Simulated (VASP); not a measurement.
# TiAs (F-43m) in VASP: vibrations by perturbation theory with PBEsol

Aim: the vibrations by perturbation theory of TiAs with PBEsol.

All numbers are computed with VASP 6.6.1; they aren't measurements. Logs are shortened: lines on timing, memory, paths and dates and some standing lists are left out, and cuts for length are marked.

## Step 1: The cell of the first run

It takes space group F-43m (No. 216, cubic). Conventional cell: a = 5.763 Å, b = 5.763 Å, c = 5.763 Å, α = 90.00°, β = 90.00°, γ = 90.00°. Ti (site symmetry -43m) has 4 As at 2.50 Å within 3.3 Å. Within 3.3 Å of As (site symmetry -43m) lie 4 Ti at 2.50 Å.

## Step 2: Vibrations by perturbation theory, PBEsol

Contents of INCAR:

```
PREC = Accurate
ENCUT = 500
EDIFF = 1E-8
ISMEAR = -1
SIGMA = 0.05
LREAL = False
LASPH = True
NELM = 120
ALGO = Normal
ISIF = 2
LWAVE = False
LCHARG = False
GGA = PS
NBANDS = 16
IBRION = 8
NSW = 1
GGA_COMPAT = False
```

Contents of KPOINTS:

```
Automatic mesh
0
Gamma
  8 8 8
```

Contents of POSCAR:

```
TiAs
1.0
    0.0000000000      2.8815700000      2.8815700000
    2.8815700000      0.0000000000      2.8815700000
    2.8815700000      2.8815700000      0.0000000000
Ti As
1 1
Direct
    0.0000000000      0.0000000000      0.0000000000
    0.7500000000      0.7500000000      0.7500000000
```

Potentials or basis: VASP PAW PBE potentials, release 64 (Ti_sv, As).

The run is started by

```bash
$ cat potpaw_PBE.64/Ti_sv/POTCAR potpaw_PBE.64/As/POTCAR > POTCAR
$ mpirun -np 1 vasp_std > vasp.out
```

OUTCAR:

```text
PREC = Accurate
   ENCUT = 500
   EDIFF = 1E-8
   ISMEAR = -1
   LREAL = False
   LASPH = True
   NELM = 120
   ISIF = 2
   GGA = PS
   IBRION = 8
   NSW = 1

 ion  position               nearest neighbor table
   1  0.000  0.000  0.000-   2 2.50   2 2.50   2 2.50   2 2.50
   2  0.750  0.750  0.750-   1 2.50   1 2.50   1 2.50   1 2.50

  LATTYP: Found a face centered cubic cell.
 ALAT       =     5.7631400000

  Lattice vectors:

 A1 = (   0.0000000000,   2.8815700000,   2.8815700000)
 A2 = (   2.8815700000,   0.0000000000,   2.8815700000)
 A3 = (   2.8815700000,   2.8815700000,   0.0000000000)

Analysis of symmetry for initial positions (statically):
=====================================================================
 Subroutine PRICEL returns:
 Original cell was already a primitive cell.

 Routine SETGRP: Setting up the symmetry group for a
 face centered cubic supercell.

 Subroutine GETGRP returns: Found 24 space group operations
 (whereof 24 operations were pure point group operations)
 out of a pool of 48 trial point group operations.

The static configuration has the point symmetry T_d .

Analysis of symmetry for dynamics (positions and initial velocities):
=====================================================================
 Subroutine PRICEL returns:
 Original cell was already a primitive cell.

 Routine SETGRP: Setting up the symmetry group for a
 face centered cubic supercell.

 Subroutine GETGRP returns: Found 24 space group operations
 (whereof 24 operations were pure point group operations)
 out of a pool of 48 trial point group operations.

The dynamic configuration has the point symmetry T_d .

 Subroutine INISYM returns: Found 24 space group operations
 (whereof 24 operations are pure point group operations),
 and found     1 'primitive' translations

----------------------------------------------------------------------------------------

                                     Primitive cell

  volume of cell :      47.8539

  direct lattice vectors                    reciprocal lattice vectors
     0.000000000  2.881570000  2.881570000    -0.173516521  0.173516521  0.173516521
     2.881570000  0.000000000  2.881570000     0.173516521 -0.173516521  0.173516521
     2.881570000  2.881570000  0.000000000     0.173516521  0.173516521 -0.173516521

  length of vectors
     4.075155375  4.075155375  4.075155375     0.300539429  0.300539429  0.300539429

  position of ions in fractional coordinates (direct lattice)
     0.000000000  0.000000000  0.000000000
     0.750000000  0.750000000  0.750000000

  ion indices of the primitive-cell ions
   primitive index   ion index
                 1           1
                 2           2

----------------------------------------------------------------------------------------

 KPOINTS: Automatic mesh

Automatic generation of k-mesh.
 Grid dimensions read from file:
 generate k-points for:    8    8    8

 Generating k-lattice:

  Cartesian coordinates                     Fractional coordinates (reciprocal lattice)
    -0.021689565  0.021689565  0.021689565     0.125000000  0.000000000  0.000000000
     0.021689565 -0.021689565  0.021689565     0.000000000  0.125000000  0.000000000
     0.021689565  0.021689565 -0.021689565     0.000000000  0.000000000  0.125000000

  Length of vectors
     0.037567429  0.037567429  0.037567429

  Shift w.r.t. Gamma in fractional coordinates (k-lattice)
     0.000000000  0.000000000  0.000000000

 Subroutine IBZKPT returns following result:
 ===========================================

 Found     29 irreducible k-points:

 Following reciprocal coordinates:
            Coordinates               Weight
  0.000000  0.000000  0.000000      1.000000
  0.125000  0.000000  0.000000      8.000000
  0.250000  0.000000  0.000000      8.000000
  0.375000  0.000000  0.000000      8.000000
  0.500000  0.000000  0.000000      4.000000
  0.125000  0.125000  0.000000      6.000000
[... 16 lines left out ...]
  0.500000  0.250000  0.125000     48.000000
 -0.375000  0.250000  0.125000     24.000000
 [... further k-points ...]
   k-points           NKPTS =     29   k-points in BZ     NKDIM =     29   number of bands    NBANDS=     16
   number of dos      NEDOS =    301   number of ions     NIONS =      2
   total plane-waves  NPLWV =  27000
   dimension x,y,z NGX =    30 NGY =   30 NGZ =   30
   dimension x,y,z NGXF=    60 NGYF=   60 NGZF=   60
   ions per type =               1   1
   NGX,Y,Z   is equivalent  to a cutoff of  12.24, 12.24, 12.24 a.u.
   NGXF,Y,Z  is equivalent  to a cutoff of  24.48, 24.48, 24.48 a.u.
 SYSTEM =  unknown system
   PREC   = accura    normal or accurate (medium, high low for compatibility)
   ISTART =      0    job   : 0-new  1-cont  2-samecut
   ICHARG =      2    charge: 1-file 2-atom 10-const
   ISPIN  =      1    spin polarized calculation?
   LNONCOLLINEAR =      F non collinear calculations
   LSORBIT =      F    spin-orbit coupling
   LASPH  =      T    aspherical Exc in radial PAW
   ENCUT  =  500.0 eV  36.75 Ry    6.06 a.u.   7.43  7.43  7.43*2*pi/ulx,y,z
   NELM   =    120;   NELMIN=  2; NELMDL= -5     # of ELM steps
   EDIFF  = 0.1E-07   stopping-criterion for ELM
   LREAL  =      F    real-space projection
   EDIFFG = 0.1E-06   stopping-criterion for IOM
   NSW    =      1    number of steps for IOM
   IBRION =      8    ionic relax: 0-MD 1-quasi-New 2-CG
   NFREE  =      0    steps in history (QN), initial steepest desc. (CG)
   ISIF   =      2    stress and relaxation
   ISYM   =      2    0-nonsym 1-usesym 2-fastsym
   POTIM  = 0.5000    time-step for ionic-motion
   TEBEG  =    0.0;   TEEND  =   0.0 temperature during run
   PSTRESS=    0.0 pullay stress
   NELECT =      17.0000    total number of electrons
   NUPDOWN=      -1.0000    fix difference up-down
   EMIN   =  10.00;   EMAX   =-10.00  energy-range for DOS
   EFERMI =   0.00;   METHOD = LEGACY
   ISMEAR =    -1;   SIGMA  =   0.05  broadening in eV -4-tet -1-fermi 0-gaus
   EFERMI_NEDOS =   21; number of points for ismear=-14 and -15
   IALGO  =     38    algorithm
   IMIX   =      4    mixing-type and parameters
     AMIX     =   0.40;   BMIX     =  1.00
     AMIX_MAG =   1.60;   BMIX_MAG =  1.00
  volume/ion in A,a.u.               =      23.93       161.47
  Fermi-wavevector in a.u.,A,eV,Ry     =   1.159450  2.191042 18.290638  1.344324
  Thomas-Fermi vector in A             =   2.296042
   LORBIT       =      0    0 simple, 1 ext, 2 COOP (PROOUT), +10 PAW based schemes
   GGA     = PS    functional components
   LHFCALC =     F    Hartree Fock is set to
   AEXX    =    0.0000 exact exchange contribution
   IVDW    =     0    specifies the selected vdW correction
   LEPSILON=     F    determine dielectric tensor
   LRPA    =     F    only Hartree local field effects (RPA)
 non-spin polarized calculation
  energy-cutoff  :      500.00
  volume of cell :       47.85
 maximum number of plane-waves:      1243
 NGX is ok and might be reduce to    30
   NGX = 15   NGY = 15   NGZ = 15

--------------------------------------- Ionic step        1  -------------------------------------------

 number of electron      16.9999992 magnetization

 Free energy of the ion-electron system (eV)
  ---------------------------------------------------
  ext. energy  EPLUGINS =         0.00000000
  ---------------------------------------------------
  free energy    TOTEN  =       -13.90280908 eV

  energy without entropy =      -13.88321301  energy(sigma->0) =      -13.89301104

 E-fermi :   4.4691     XC(G=0):  -9.6575

 val. band max:        4.4619521844   @ k =  -0.3750   0.2500   0.0000
 cond. band min:       4.5296911953   @ k =  -0.3750   0.2500   0.1250
 fundamental gap:      0.0677390109
 Fermi energy:         4.4691098076

 k-point     1 :       0.0000    0.0000    0.0000
  band No.  band energies     occupation
      1     -52.9204      2.00000
      2     -29.2712      2.00000
      3     -29.2712      2.00000
      4     -29.2712      2.00000
      5      -6.9765      2.00000
      6       1.9897      2.00000
[... 433 lines left out ...]
      3     -29.2824      2.00000
      4     -29.2779      2.00000
      5      -5.9022      2.00000
      6       0.7245      2.00000
[... 8 lines left out ...]
     15      11.7598      0.00000
     16      13.4242      0.00000

 [... further k-points ...]

------------------------ aborting loop because EDIFF is reached ----------------------------------------

  FORCE on cell =-STRESS in cart. coord.  units (eV):
  Direction    XX          YY          ZZ          XY          YZ          ZX
  --------------------------------------------------------------------------------------
  -------------------------------------------------------------------------------------
  Total       -0.8023341     -0.8023341     -0.8023341      0.0000000     -0.0000000     -0.0000000
  in kB      -26.8626165    -26.8626165    -26.8626165      0.0000000     -0.0000000     -0.0000000
  external PRESSURE =     -26.8626165 kB  Pullay stress =       0.0000000 kB

 VOLUME and BASIS-vectors are now :
 -----------------------------------------------------------------------------
  energy-cutoff  :      500.00
  volume of cell :       47.85
      direct lattice vectors                 reciprocal lattice vectors
     0.000000000  2.881570000  2.881570000    -0.173516521  0.173516521  0.173516521
     2.881570000  0.000000000  2.881570000     0.173516521 -0.173516521  0.173516521
     2.881570000  2.881570000  0.000000000     0.173516521  0.173516521 -0.173516521

 POSITION                                       TOTAL-FORCE (eV/Angst)
 -----------------------------------------------------------------------------------
      0.00000      0.00000      0.00000         0.000000      0.000000      0.000000
      4.32235      4.32235      4.32235        -0.000000     -0.000000     -0.000000
 -----------------------------------------------------------------------------------
    total drift:                               -0.000000     -0.000000     -0.000000

  FREE ENERGIE OF THE ION-ELECTRON SYSTEM (eV)
  ---------------------------------------------------
  free  energy   TOTEN  =       -13.9028090825 eV

  energy  without entropy=      -13.8832130062  energy(sigma->0) =      -13.89301104

[... ionic steps 2 to 3 ...]

--------------------------------------- Ionic step        4  -------------------------------------------

------------------------ aborting loop because EDIFF is reached ----------------------------------------

[... ionic steps 5 to 6 ...]

--------------------------------------- Ionic step        7  -------------------------------------------

 Free energy of the ion-electron system (eV)
  ---------------------------------------------------
  ---------------------------------------------------
  free energy    TOTEN  =        -0.04664117 eV

  energy without entropy =       -0.04664117

------------------------ aborting loop because EDIFF is reached ----------------------------------------

 INTERNAL STRAIN TENSOR  FOR ION    2  DIRECTION 1   (eV/Angst):
 -----------------------------------------------------------------------------
     0.00017  0.00000  0.00000
     0.00000 -0.00062 10.72095
    -0.00000 10.72095 -0.00062

 INTERNAL STRAIN TENSOR FOR ION    2 for displacements in x,y,z  (eV/Angst):
          X           Y           Z          XY          YZ          ZX
  --------------------------------------------------------------------------------
  x    -0.00000     0.00000     0.00000     0.00000    10.72095    -0.00000
  y    -0.00000     0.00000    -0.00000    -0.00000     0.00000    10.72095
  z     0.00000     0.00000    -0.00000    10.72095    -0.00000    -0.00000

 SECOND DERIVATIVES (NOT SYMMETRIZED)
 ------------------------------------
               1X          1Y          1Z          2X          2Y          2Z
  1X    -7.770095    0.000000    0.000000    7.770095    0.000000    0.000000
  1Y     0.000000   -7.770095    0.000000    0.000000    7.770095    0.000000
  1Z     0.000000    0.000000   -7.770095    0.000000    0.000000    7.770095
  2X     7.779729    0.000000    0.000000   -7.779729    0.000000    0.000000
  2Y     0.000000    7.779729    0.000000    0.000000   -7.779729    0.000000
  2Z     0.000000    0.000000    7.779729    0.000000    0.000000   -7.779729

 Eigenvectors and eigenvalues of the dynamical matrix
 ----------------------------------------------------

   1 f  =    8.064730 THz    50.672192 2PiTHz  269.010428 cm-1    33.353027 meV
             X         Y         Z           dx          dy          dz
      0.000000  0.000000  0.000000     0.780903   -0.000000    0.000000
      4.322355  4.322355  4.322355    -0.624653    0.000000    0.000000
[... 21 lines left out ...]
   6 f/i=    0.002437 THz     0.015314 2PiTHz    0.081299 cm-1     0.010080 meV
             X         Y         Z           dx          dy          dz
      0.000000  0.000000  0.000000    -0.204840    0.586420    0.065903
      4.322355  4.322355  4.322355    -0.256079    0.733107    0.082387

--------------------------------------------------------------------------------------------------------

 ELASTIC MODULI CONTR FROM IONIC RELAXATION (kBar)
 Direction    XX          YY          ZZ          XY          YZ          ZX
 --------------------------------------------------------------------------------
 XX          -0.0000     -0.0000     -0.0000     -0.0000      0.0000     -0.0000
 YY          -0.0000     -0.0000     -0.0000     -0.0000     -0.0000     -0.0000
 ZZ          -0.0000     -0.0000     -0.0000      0.0000     -0.0000     -0.0000
 XY          -0.0000     -0.0000      0.0000   -512.9657      0.0000      0.0000
 YZ           0.0000     -0.0000     -0.0000      0.0000   -512.9657      0.0000
 ZX          -0.0000     -0.0000     -0.0000      0.0000      0.0000   -512.9657
 --------------------------------------------------------------------------------
```

Run time: 4.9 min. Hardware: 1 thread of Intel Xeon 8481C, shared host; peak memory 0.32 GiB.

What came out:

```
Highest phonon frequency at Γ : 269 cm⁻¹
```

Phonon frequencies in cm⁻¹ (negative: imaginary):
| q point | frequencies |
| --- | --- |
| (0.000, 0.000, 0.000) | 0 0 0 269 269 269 |

Caveat: the cell stands under pressure or tension, which shifts response properties; the PAW data sets were made with another functional, which shifts forces and pressure a little.
